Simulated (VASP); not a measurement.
NaI (rock salt), at 0.96 of the tabulated volume:

```
NaI
1.0
    0.00000     3.19128     3.19128
    3.19128     0.00000     3.19128
    3.19128     3.19128     0.00000
Na I
1 1
Direct
  0.00000   0.00000   0.00000
  0.50000   0.50000   0.50000
```

The lowest empty band near Γ, direction [110], from mBJ (TB09) with spin-orbit coupling in VASP (PAW); its two spin partners are averaged. The gap over the points computed is 5.27 eV, and the next band on that side lies 3.08 eV away at the edge.

Settings: 400 eV cut-off, 8×8×8 Γ-centred mesh, Gaussian smearing of 0.050 eV, potentials Na_pv I.

| distance from the edge in k (1/Å) | distance in energy (meV) |
|---|---|
| 0.018 | 3.6 |
| 0.025 | 7.0 |
| 0.035 | 13.7 |
| 0.050 | 27.9 |
| 0.070 | 54.2 |

Task: Fit a parabola, E = ħ²k²/2m* (ħ²/2m0 = 3.810 eV Å²), and predict the row at 0.095 1/Å.

Result: The electron mass from the parabola is m* = 0.344 m0, and so 100.1 meV. The run gave 98.5 meV, -1.6 meV from the fit: away from the edge the band rises more slowly than a parabola.

Left out are points under 3 meV from the edge, since the levels carry 0.1 meV, and points farther than half the way to the next band.

The compound is NaI in the rock salt structure. The cell was not relaxed at this level.
